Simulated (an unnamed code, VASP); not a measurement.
# Al2O3 (amorphous Al2O3) in two plane-wave programs, part 2 of 2

One calculation is typed for both programs; each brings its own data sets. How far apart do they land? Of the first pair: The structure shown is the start of the unnamed-code relaxation below; VASP solves that cell, so the two are compared at the walk's first step.

VASP 6.6.1 and the unnamed code.

So far: Starting point; the unnamed code: relaxation, PBE; VASP: single point, PBE, start cell, pair 1.

**3. VASP: single point, PBE, start cell, pair 1 (continued)**

Level of this step: PBE; plane waves and PAW (Al, O) (VASP).

Numbers of over 12 decimals in the logs are rounded to 6 here.

Parts of OUTCAR (step 3):

```text
  Total        8.4338847     24.9690635     23.1927152      6.6184896     -0.5838888     -7.9346538
  in kB        6.9485813     20.5717264     19.1082133      5.4528981     -0.4810593     -6.5372707
  external PRESSURE =      15.5428404 kB  Pullay stress =       0.0000000 kB

  FREE ENERGIE OF THE ION-ELECTRON SYSTEM (eV)
  ---------------------------------------------------
  free  energy   TOTEN  =     -1134.8125523162 eV

  energy  without entropy=    -1134.8125523162  energy(sigma->0) =    -1134.81255232

[... 3 further parts left out ...]
[key lines of the parts left out:]
E-fermi :   4.5814
```

The run ends at a pressure of 1.55 GPa, with forces up to 1.4 eV/Å.

**4. Side by side**

Known differences besides the potentials themselves: fixed occupations in the unnamed code, narrow Gaussian smearing in VASP; the cutoff is 420 eV in the unnamed code and 520 eV in VASP (PREC = Accurate, projectors in real space). Total energies have different zeros and are not compared.

Forces on 10 of the 155 atoms, those with the largest forces and the largest differences (eV/Å; atoms numbered as in POSCAR):

```
atom         unnamed x, y, z            VASP x, y, z
 Al6    0.247, 0.033, -0.010    0.220, 0.059, -0.028
Al18    0.311, -0.300, 0.071    0.287, -0.300, 0.107
Al25    0.281, -0.327, 0.444    0.247, -0.310, 0.474
 O80  -0.122, -0.067, -1.307  -0.107, -0.074, -1.337
 O89    1.075, 0.003, -0.742    1.094, 0.001, -0.754
O111  -0.190, -1.042, -0.386  -0.194, -1.059, -0.393
O120   -1.219, -0.137, 0.151   -1.240, -0.139, 0.160
O125     0.450, 0.413, 1.225     0.457, 0.415, 1.239
O126    -0.048, 0.921, 0.694    -0.064, 0.933, 0.704
O133  -0.159, -1.014, -0.492  -0.159, -1.022, -0.496
```

The forces differ by 12 meV/Å r.m.s., which is 3.2 % of the r.m.s. force of 0.382 eV/Å (both taken over all components).

**5. The unnamed code: relaxation, PBE**

This run makes the geometry at which the two programs are then compared. The cell compared in this pair holds 1896.74 Å³, against 1944.65 Å³ for the pair before.

The structure compared here is the end of the unnamed-code relaxation.

This is the run of step 2 again, met here at its other cell.

**6. VASP: single point, PBE, relaxed cell, pair 2**

The same cell, functional and mesh now go to VASP, with its own data sets.

The input, INCAR:

```
SYSTEM = Al2O3
PREC = Accurate
ENCUT = 600
EDIFF = 1E-06
NELM = 120
ISMEAR = 0
SIGMA = 0.01
LREAL = Auto
ALGO = Normal
GGA = PE
NBANDS = 480
LORBIT = 11
LWAVE = .FALSE.
LCHARG = .FALSE.
ISIF = 2
LASPH = .TRUE.
GGA_COMPAT = .FALSE.
EFERMI = MIDGAP
```

The input, POSCAR:

```
Al2O3
1.0
   12.2464000000     -0.0189410000     -0.1412220000
   -0.0189410000     12.4020470000     -0.1467460000
   -0.1412220000     -0.1467460000     12.4917600000
Al O
62 93
Direct
    0.3121900000      0.6726200000      0.0156300000
    0.8542400000      0.9300900000      0.4688900000
    0.1909800000      0.5906300000      0.8165700000
    0.4374300000      0.8801900000      0.5300500000
    0.0274300000      0.7542700000      0.6827300000
    0.5707100000      0.3498900000      0.9459500000
    0.9418100000      0.8288000000      0.8921300000
    0.0556900000      0.5800000000      0.4760900000
    0.2530800000      0.2387500000      0.4132600000
    0.8435500000      0.2491400000      0.2435400000
    0.4310400000      0.9269700000      0.2597600000
    0.6264400000      0.7062500000      0.5784800000
    0.1917500000      0.0542600000      0.1756700000
    0.2100400000      0.2180900000      0.9792000000
    0.4441400000      0.4339000000      0.4896700000
    0.0785200000      0.3224300000      0.5689900000
    0.3228800000      0.0085300000      0.9702100000
    0.9391000000      0.0305400000      0.1683400000
    0.1884400000      0.8542500000      0.5310800000
    0.7845400000      0.8823800000      0.7396800000
    0.6099400000      0.5474700000      0.3500900000
    0.5833100000      0.7254800000      0.7848800000
    0.6211300000      0.3063500000      0.3402500000
    0.4010000000      0.6598500000      0.2450900000
    0.7506400000      0.9282400000      0.0210500000
    0.2723300000      0.0048000000      0.3969100000
    0.0471600000      0.1740500000      0.7651900000
    0.4673600000      0.1979100000      0.4763500000
    0.0754500000      0.4162100000      0.2768400000
    0.2406000000      0.1163000000      0.6174000000
[... 119 atom lines left out ...]
    0.8211200000      0.4122500000      0.5121200000
    0.7066100000      0.3949100000      0.9264300000
    0.5936600000      0.3452100000      0.2117100000
    0.0780800000      0.5065700000      0.8571000000
    0.7410300000      0.6040200000      0.5902700000
    0.3343000000      0.1522700000      0.9429800000
```

The input, KPOINTS:

```
Automatic mesh
0
Gamma
1 1 1
0 0 0
```

PAW data sets: Al and O (PBE family, release 64).

Command:

```sh
export OMP_NUM_THREADS=3
mpirun -np 1 vasp_gam
```

The log of the run:

```text
[... set-up lines as in an earlier step ...]
 entering main loop
       N       E                     dE             d eps       ncg     rms          rms(c)
DAV:   1     0.689693069103E+04    0.68969E+04   -0.46328E+05   968   0.169E+03
DAV:   2    -0.643208315697E+03   -0.75401E+04   -0.72767E+04  1200   0.375E+02
DAV:   3    -0.129797045860E+04   -0.65476E+03   -0.64996E+03  1128   0.116E+02
DAV:   4    -0.131137570261E+04   -0.13405E+02   -0.13346E+02  1128   0.181E+01
[...]
DAV:  16    -0.113898190968E+04    0.12193E-04   -0.15187E-04  1144   0.372E-02    0.190E-02
DAV:  17    -0.113898190704E+04    0.26429E-05   -0.74441E-05  1152   0.175E-02    0.956E-03
DAV:  18    -0.113898190721E+04   -0.17163E-06   -0.94507E-06  1096   0.525E-03
   1 F= -.11389819E+04 E0= -.11389819E+04  d E =0.000000E+00
```

OUTCAR, selected parts (step 6):

```text
  FREE ENERGIE OF THE ION-ELECTRON SYSTEM (eV)
  ---------------------------------------------------
  free  energy   TOTEN  =     -1138.9819072113 eV

  energy  without entropy=    -1138.9819072113  energy(sigma->0) =    -1138.98190721

[... 1 part as in an earlier step ...]
```

The run ends at a pressure of -0.30 GPa, with forces up to 0.057 eV/Å.

**7. Side by side**

What differs besides the data sets and the points named for the pairs above, as far as they apply: the cutoff is 420 eV in the unnamed code and 600 eV in VASP (PREC = Accurate, projectors in real space). Total energies have different zeros and are not compared.

The two programs side by side:

```
              quantity  unnamed  VASP  difference
        pressure (GPa)   -0.01  -0.30       +0.28
gap on the k mesh (eV)   3.141  3.124      +0.017
```

The largest component of a force difference here is 35 meV/Å. A gap on the mesh is an upper bound, since the band edges may lie between its points.

**8. Results**

```yaml
r_m_s_force_difference_single_point_pbe_start_cell_pair_1: 3.2 % of the r.m.s. force
difference_in_gap_on_the_k_mesh_single_point_pbe_relaxed_cell_pair_2: 0.017 eV
r_m_s_force_difference_single_point_pbe_relaxed_cell_pair_2: 10 meV/Å
```

**Reading.** The r.m.s. force difference is 3.2 % of the r.m.s. force (single point, PBE, start cell, pair 1), beyond the 3 % picked in this series as the mark of a large difference. What causes the difference of the single point, PBE, start cell, pair 1 pair stays open here. How closely two codes agree says nothing of how well the functional describes the real material.

[Lines on the potential files, build, host, timing and source positions are cut from VASP's logs without a mark.]

[Logs are printed without paths, hosts, clocks, repeated set-up lines and the standing remarks that a program may print on its own settings, such as how far it seeks lower states.]

[Hosts, paths, dates, database ids (printed as entryN), source tags and the programs' standing remarks are cut or masked in the printed files.]

[VASP runs that did not converge can be left out without a line of their own.]
